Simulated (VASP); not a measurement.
Computed with PBEsol GGA, VASP's PBE PAW potentials (set 64) (plane waves; VASP 6.6.1).

The input files of a VASP run:

### INCAR
```
# general
SYSTEM =PtAl2
PREC   =Accurate
ENCUT  =500
LREAL  =.FALSE.
LASPH  =.TRUE.

# electronic loop
EDIFF  =1E-6
NELM   =100
ALGO   =Normal
LMAXMIX=6

# smearing
ISMEAR =1
SIGMA  =0.1

# functional
GGA    =PS

# ions
IBRION =2
NSW    =40
ISIF   =3
EDIFFG =-0.02
PSTRESS=50

# output
LWAVE  =.FALSE.
LCHARG =.FALSE.
```

KPOINTS:
```
Automatic mesh
0
Gamma
9 9 9
```

POSCAR:
```
PtAl2
1
   -0.0000000000     2.9151788783     2.9151788783
    2.9151788783     0.0000000000     2.9151788783
    2.9151788783     2.9151788783    -0.0000000000
Al Pt
2 1
Direct
  0.2500000000   0.2500000000   0.2500000000
  0.7500000000   0.7500000000   0.7500000000
  0.0000000000   0.0000000000   0.0000000000
```

POTCAR, in this order: Al Pt (PBE.64 set). Program: vasp_std.

Unless said otherwise, spin-orbit coupling is left out, though it shifts the bands of the heavy elements here.

Task: What does the run give for the energy per atom (σ→0) and band gap (on the k-mesh)?

Result: 
The energy per atom (σ→0) is -5.917 eV/atom. The band gap (on the k-mesh) comes out as none (metal, semimetal or under 0.01 eV).

OSZICAR:
```
...
DAV:   6    -0.178790584032E+02    0.54204E+00   -0.27124E+00   992   0.162E+01    0.238E+00
DAV:   7    -0.177879084437E+02    0.91150E-01   -0.18987E-01   928   0.451E+00    0.176E+00
DAV:   8    -0.177497934310E+02    0.38115E-01   -0.31852E-02   984   0.168E+00    0.268E-01
DAV:   9    -0.177495652394E+02    0.22819E-03   -0.19570E-03  1004   0.427E-01    0.172E-01
DAV:  10    -0.177495970718E+02   -0.31832E-04   -0.24392E-04   992   0.143E-01    0.181E-02
DAV:  11    -0.177495935944E+02    0.34774E-05   -0.14246E-05  1024   0.404E-02    0.851E-03
DAV:  12    -0.177495936168E+02   -0.22387E-07   -0.11707E-06   628   0.901E-03
   1 F= -.16203325E+02 E0= -.16203630E+02  d E =-.162033E+02
```

The compound is PtAl2 in the fluorite structure. It was relaxed first under an external pressure of 5 GPa. F and E0 in the last line of OSZICAR include the pressure–volume term, which the energy per atom leaves out.
